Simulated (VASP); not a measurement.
The cell holds one WS2 (2H layered) monolayer, with vacuum along c. Ionisation potential and electron affinity count from the cell's own band edges, surface states included.

Given:

```xyz
3
Lattice="3.1292 0.0000 0.0000 -1.5646 2.7100 0.0000 0.0000 0.0000 18.9475" Properties=species:S:1:pos:R:3 pbc="T T T"
W      1.5646     0.9033     9.4737
S      0.0000     1.8066    11.0351
S      0.0000     1.8066     7.9124
```

The numbers are results of LDA (Ceperley-Alder, Perdew-Zunger), VASP's LDA PAW potentials (set 64) (plane waves; VASP), not measurements. Settings: 400 eV cut-off, 12×12×1 Γ-centred mesh, Gaussian smearing of 0.050 eV, potentials W_sv S.

Unless said otherwise, spin-orbit coupling is left out, though it shifts the bands of the heavy elements here.

The energy to cut it from the bulk, per area comes out as 13.0 meV/Å². The ionisation potential is 5.94 eV and the electron affinity comes out as 3.95 eV. The band gap (on the k-mesh) comes out as 1.99 eV.

The cell is a sheet with vacuum, built from WS2 (2H layered).
